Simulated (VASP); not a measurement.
Method: PBEsol GGA, VASP's PBE PAW potentials (set 64) (plane waves; VASP 6.6.1).

VASP input:

### INCAR
```
SYSTEM  =  SnS2
PREC  =  Accurate; ENCUT  =  400; LREAL  =  F
LASPH  =  T
EDIFF  =  1E-6; NELM  =  100; ALGO  =  Normal
LMAXMIX  =  4
ISMEAR  =  0; SIGMA  =  0.05
GGA  =  PS
IBRION  =  2; NSW  =  60; ISIF  =  3
EDIFFG  =  -0.02
LWAVE  =  F; LCHARG  =  F
```

File POSCAR:
```
SnS2
1
    1.8298625376    -3.1694151644     0.0000000000
    1.8298625376     3.1694151644    -0.0000000000
    0.0000000000    -0.0000000000     5.9077691444
Sn S
1 2
Direct
  0.0000000000   0.0000000000   0.0000000000
  0.3333330000   0.6666670000   0.2487029592
  0.6666670000   0.3333330000   0.7512970408
```

**KPOINTS**
```
Automatic mesh
0
G
  6 6 4
```

POTCAR, in this order: Sn_d S (PBE.64 set). Program: vasp_std.

Output of the run:

File OUTCAR:
```
 ion  position               nearest neighbor table
   1  0.000  0.000  0.000-   2 2.57   3 2.57   3 2.57   2 2.57   3 2.57   2 2.57
   2  0.333  0.667  0.249-   1 2.57   1 2.57   1 2.57
   3  0.667  0.333  0.751-   1 2.57   1 2.57   1 2.57
  LATTYP: Found a hexagonal cell.
 ALAT       =     3.6597253163
 C/A-ratio  =     1.6142657259
 Subroutine PRICEL returns:
 Original cell was already a primitive cell.
 Subroutine GETGRP returns: Found 12 space group operations
The static configuration has the point symmetry D_3d.
The dynamic configuration has the point symmetry D_3d.
 Subroutine INISYM returns: Found 12 space group operations
 Subroutine IBZKPT returns following result:
 Found     24 irreducible k-points:

 Following reciprocal coordinates:
            Coordinates               Weight
  0.000000  0.000000  0.000000      1.000000
  0.166667 -0.000000  0.000000      6.000000
  0.333333 -0.000000  0.000000      6.000000
  0.500000 -0.000000  0.000000      3.000000
  0.166667  0.166667  0.000000      6.000000
  0.333333  0.166667  0.000000     12.000000
  0.333333  0.333333  0.000000      2.000000
...
```

File OSZICAR:
```
...
DAV:   6    -0.143002120304E+02    0.42202E+00   -0.98105E-01  1214   0.121E+01    0.594E+00
DAV:   7    -0.142664712596E+02    0.33741E-01   -0.26831E-01  1064   0.402E+00    0.156E+00
DAV:   8    -0.142635514219E+02    0.29198E-02   -0.27432E-02  1112   0.179E+00    0.616E-01
DAV:   9    -0.142635366800E+02    0.14742E-04   -0.19106E-03   975   0.362E-01    0.130E-01
DAV:  10    -0.142635375970E+02   -0.91702E-06   -0.26453E-04  1211   0.123E-01    0.722E-02
DAV:  11    -0.142635603199E+02   -0.22723E-04   -0.42004E-05   926   0.421E-02    0.121E-02
DAV:  12    -0.142635615689E+02   -0.12491E-05   -0.21430E-06   979   0.121E-02    0.113E-02
DAV:  13    -0.142635626632E+02   -0.10943E-05   -0.18945E-06   737   0.113E-02    0.200E-03
DAV:  14    -0.142635626529E+02    0.10335E-07   -0.12934E-07   593   0.302E-03
   1 F= -.14263563E+02 E0= -.14263563E+02  d E =-.142636E+02
       N       E                     dE             d eps       ncg     rms          rms(c)
DAV:   1    -0.142646873915E+02   -0.11247E-02   -0.33012E-02   845   0.137E+00    0.178E-01
DAV:   2    -0.142640976677E+02    0.58972E-03   -0.21474E-03  1073   0.573E-01    0.927E-02
DAV:   3    -0.142638867178E+02    0.21095E-03   -0.41264E-04  1102   0.224E-01    0.461E-02
DAV:   4    -0.142638552387E+02    0.31479E-04   -0.82620E-05  1218   0.116E-01    0.129E-02
DAV:   5    -0.142638540539E+02    0.11848E-05   -0.14940E-05  1237   0.395E-02    0.408E-03
DAV:   6    -0.142638541909E+02   -0.13700E-06   -0.17198E-06   639   0.133E-02
   2 F= -.14263854E+02 E0= -.14263854E+02  d E =-.291538E-03
       N       E                     dE             d eps       ncg     rms          rms(c)
DAV:   1    -0.142647781524E+02   -0.92410E-03   -0.32791E-02   834   0.137E+00    0.178E-01
DAV:   2    -0.142641921305E+02    0.58602E-03   -0.21297E-03  1078   0.571E-01    0.922E-02
DAV:   3    -0.142639817928E+02    0.21034E-03   -0.40855E-04  1096   0.222E-01    0.459E-02
DAV:   4    -0.142639509042E+02    0.30889E-04   -0.82794E-05  1217   0.115E-01    0.129E-02
DAV:   5    -0.142639497587E+02    0.11455E-05   -0.14756E-05  1232   0.392E-02    0.408E-03
DAV:   6    -0.142639499016E+02   -0.14291E-06   -0.17250E-06   624   0.133E-02
   3 F= -.14263950E+02 E0= -.14263950E+02  d E =-.387249E-03
       N       E                     dE             d eps       ncg     rms          rms(c)
DAV:   1    -0.142647107642E+02   -0.76101E-03   -0.27041E-02  1010   0.203E+00    0.143E-01
DAV:   2    -0.142642633611E+02    0.44740E-03   -0.17367E-03  1030   0.598E-01    0.756E-02
DAV:   3    -0.142641112593E+02    0.15210E-03   -0.34695E-04  1009   0.283E-01    0.286E-02
DAV:   4    -0.142640985553E+02    0.12704E-04   -0.38833E-05  1227   0.640E-02    0.113E-02
DAV:   5    -0.142640956300E+02    0.29254E-05   -0.20880E-06   624   0.203E-02    0.374E-03
DAV:   6    -0.142640950489E+02    0.58103E-06   -0.11695E-06   472   0.122E-02
   4 F= -.14264095E+02 E0= -.14264095E+02  d E =-.145147E-03
       N       E                     dE             d eps       ncg     rms          rms(c)
DAV:   1    -0.142698693295E+02   -0.57737E-02   -0.24256E-01  1008   0.609E+00    0.429E-01
DAV:   2    -0.142658584422E+02    0.40109E-02   -0.15505E-02  1022   0.178E+00    0.226E-01
DAV:   3    -0.142644963084E+02    0.13621E-02   -0.30702E-03   988   0.833E-01    0.861E-02
DAV:   4    -0.142643884580E+02    0.10785E-03   -0.35275E-04  1219   0.196E-01    0.334E-02
DAV:   5    -0.142643699832E+02    0.18475E-04   -0.26803E-05  1222   0.623E-02    0.106E-02
DAV:   6    -0.142643681978E+02    0.17854E-05   -0.45292E-06   944   0.236E-02    0.282E-03
DAV:   7    -0.142643681445E+02    0.53319E-07   -0.36342E-07   457   0.539E-03
   5 F= -.14264368E+02 E0= -.14264368E+02  d E =-.418243E-03
       N       E                     dE             d eps       ncg     rms          rms(c)
DAV:   1    -0.142859537994E+02   -0.21586E-01   -0.96488E-01  1008   0.122E+01    0.856E-01
DAV:   2    -0.142701445655E+02    0.15809E-01   -0.61277E-02  1020   0.350E+00    0.451E-01
DAV:   3    -0.142647582394E+02    0.53863E-02   -0.11836E-02   987   0.161E+00    0.176E-01
DAV:   4    -0.142642988838E+02    0.45936E-03   -0.14221E-03  1210   0.403E-01    0.648E-02
DAV:   5    -0.142642329859E+02    0.65898E-04   -0.11603E-04  1230   0.127E-01    0.190E-02
DAV:   6    -0.142642300553E+02    0.29307E-05   -0.17235E-05  1052   0.463E-02    0.567E-03
DAV:   7    -0.142642301436E+02   -0.88365E-07   -0.13847E-06   590   0.102E-02
   6 F= -.14264230E+02 E0= -.14264230E+02  d E =-.280242E-03
       N       E                     dE             d eps       ncg     rms          rms(c)
DAV:   1    -0.142726813549E+02   -0.84513E-02   -0.36084E-01  1008   0.729E+00    0.525E-01
DAV:   2    -0.142665989238E+02    0.60824E-02   -0.23232E-02  1011   0.217E+00    0.272E-01
DAV:   3    -0.142645653585E+02    0.20336E-02   -0.47557E-03   996   0.104E+00    0.102E-01
DAV:   4    -0.142644383141E+02    0.12704E-03   -0.49189E-04  1216   0.224E-01    0.438E-02
DAV:   5    -0.142644228064E+02    0.15508E-04   -0.34611E-05  1187   0.673E-02    0.174E-02
DAV:   6    -0.142644235061E+02   -0.69973E-06   -0.74870E-06  1025   0.297E-02
   7 F= -.14264424E+02 E0= -.14264424E+02  d E =-.473604E-03
       N       E                     dE             d eps       ncg     rms          rms(c)
DAV:   1    -0.142644685215E+02   -0.45715E-04   -0.12930E-03   839   0.309E-01    0.268E-02
DAV:   2    -0.142644629041E+02    0.56174E-05   -0.79747E-05   865   0.971E-02    0.125E-02
DAV:   3    -0.142644593346E+02    0.35695E-05   -0.62366E-06   993   0.367E-02    0.620E-03
DAV:   4    -0.142644582638E+02    0.10708E-05   -0.19781E-06   643   0.194E-02    0.179E-03
DAV:   5    -0.142644580788E+02    0.18508E-06   -0.49825E-07   427   0.706E-03
   8 F= -.14264458E+02 E0= -.14264458E+02  d E =-.345726E-04
       N       E                     dE             d eps       ncg     rms          rms(c)
DAV:   1    -0.142646530437E+02   -0.19478E-03   -0.11470E-02   838   0.929E-01    0.760E-02
DAV:   2    -0.142645953754E+02    0.57668E-04   -0.71999E-04   851   0.293E-01    0.381E-02
DAV:   3    -0.142645628713E+02    0.32504E-04   -0.56166E-05   999   0.110E-01    0.194E-02
DAV:   4    -0.142645547177E+02    0.81536E-05   -0.21211E-05  1218   0.583E-02    0.657E-03
DAV:   5    -0.142645540252E+02    0.69253E-06   -0.27007E-06   653   0.143E-02
   9 F= -.14264554E+02 E0= -.14264554E+02  d E =-.130519E-03
       N       E                     dE             d eps       ncg     rms          rms(c)
DAV:   1    -0.142651140976E+02   -0.55938E-03   -0.45810E-02   839   0.186E+00    0.152E-01
DAV:   2    -0.142648817576E+02    0.23234E-03   -0.28770E-03   851   0.582E-01    0.765E-02
DAV:   3    -0.142647521604E+02    0.12960E-03   -0.22063E-04   999   0.217E-01    0.393E-02
DAV:   4    -0.142647202549E+02    0.31905E-04   -0.86489E-05  1205   0.118E-01    0.129E-02
DAV:   5    -0.142647186939E+02    0.15610E-05   -0.11799E-05  1028   0.289E-02    0.617E-03
DAV:   6    -0.142647183144E+02    0.37949E-06   -0.52140E-07   455   0.833E-03
  10 F= -.14264718E+02 E0= -.14264718E+02  d E =-.294808E-03
       N       E                     dE             d eps       ncg     rms          rms(c)
DAV:   1    -0.142664973572E+02   -0.17787E-02   -0.18318E-01   839   0.372E+00    0.305E-01
DAV:   2    -0.142655723538E+02    0.92500E-03   -0.11510E-02   850   0.115E+00    0.154E-01
DAV:   3    -0.142650568028E+02    0.51555E-03   -0.86807E-04   998   0.426E-01    0.794E-02
DAV:   4    -0.142649283918E+02    0.12841E-03   -0.35502E-04  1206   0.239E-01    0.254E-02
DAV:   5    -0.142649243359E+02    0.40559E-05   -0.47672E-05  1054   0.582E-02    0.121E-02
DAV:   6    -0.142649234563E+02    0.87959E-06   -0.24422E-06   878   0.165E-02
  11 F= -.14264923E+02 E0= -.14264923E+02  d E =-.499950E-03
```

### OUTCAR
```
------------------------ aborting loop because EDIFF is reached ----------------------------------------
  FORCE on cell =-STRESS in cart. coord.  units (eV):
  Direction    XX          YY          ZZ          XY          YZ          ZX
  --------------------------------------------------------------------------------------
  Total       -0.0515994     -0.0515994     -0.0502642      0.0000000     -0.0000000      0.0000000
  in kB       -1.1884399     -1.1884402     -1.1576889      0.0000000     -0.0000000      0.0000000
  external PRESSURE =      -1.1781897 kB  Pullay stress =       0.0000000 kB
  volume of cell :       69.56
      direct lattice vectors                 reciprocal lattice vectors
     1.826781888 -3.164079322 -0.000000000     0.273705363 -0.158023851 -0.000000000
     1.826781888  3.164079322  0.000000000     0.273705363  0.158023851 -0.000000000
     0.000000000 -0.000000000  6.017465896    -0.000000000 -0.000000000  0.166182911
  FREE ENERGIE OF THE ION-ELECTRON SYSTEM (eV)
  ---------------------------------------------------
  free  energy   TOTEN  =       -14.2649234563 eV

  energy  without entropy=      -14.2649234563  energy(sigma->0) =      -14.26492346

 reached required accuracy - stopping structural energy minimisation
```
(Selected blocks of OUTCAR.)

File CONTCAR:
```
SnS2
   1.00000000000000
     1.8267818884607883   -3.1640793221474284   -0.0000000000000000
     1.8267818884607883    3.1640793221474284    0.0000000000000000
     0.0000000000000000   -0.0000000000000000    6.0174658960050706
  Sn              S
     1     2
Direct
     0.0000000000000000    0.0000000000000000    0.0000000000000000
     0.3333330000000032    0.6666669999999968    0.2449533768311591
     0.6666669999999968    0.3333330000000032    0.7550466231688411
```

OUTCAR:
```
 val. band max:        4.2337631282   @ k =   0.0000   0.0000   0.0000

 cond. band min:       5.7126172511   @ k =   0.5000  -0.0000   0.2500


 Fermi energy:         4.5113595093

 k-point     1 :       0.0000    0.0000    0.0000
  band No.  band energies     occupation
      1     -16.4932      2.00000
      2     -16.4932      2.00000
      3     -16.4513      2.00000
      4     -16.4228      2.00000
      5     -16.4228      2.00000
      6      -9.4152      2.00000
      7      -7.3952      2.00000
      8      -1.2629      2.00000
      9       3.7149      2.00000
     10       3.7149      2.00000
     11       4.0211      2.00000
     12       4.0211      2.00000
     13       4.2338      2.00000
     14       6.1968      0.00000
     15       7.8871      0.00000
     16       9.6841      0.00000
     17       9.6841      0.00000

 k-point     2 :       0.1667   -0.0000    0.0000
  band No.  band energies     occupation
      1     -16.5108      2.00000
      2     -16.4783      2.00000
      3     -16.4407      2.00000
      4     -16.4309      2.00000
      5     -16.4207      2.00000
      6      -9.1057      2.00000
      7      -7.1861      2.00000
      8      -1.2281      2.00000
      9       1.8569      2.00000
     10       2.9639      2.00000
     11       2.9680      2.00000
     12       4.2110      2.00000
     13       4.2270      2.00000
     14       7.1485      0.00000
     15       8.6973      0.00000
     16       9.7462      0.00000
     17      10.1898      0.00000

 k-point     3 :       0.3333   -0.0000    0.0000
  band No.  band energies     occupation
      1     -16.5517      2.00000
      2     -16.4621      2.00000
      3     -16.4540      2.00000
      4     -16.4068      2.00000
      5     -16.4026      2.00000
      6      -8.2605      2.00000
      7      -6.8083      2.00000
      8      -1.8402      2.00000
      9       0.3839      2.00000
     10       1.6910      2.00000
     11       2.1447      2.00000
...
```

Without a dispersion term in the relaxation, distances and binding between the weakly bound layers, chains or molecules are unreliable, and so is what depends on them. Unless said otherwise, spin-orbit coupling is left out, though it shifts the bands of the heavy elements here.

The compound is SnS2 in the 1T layered structure. This run relaxes it. Symmetry was kept, so distortions that lower it aren't found. The start is the result of an earlier pass.
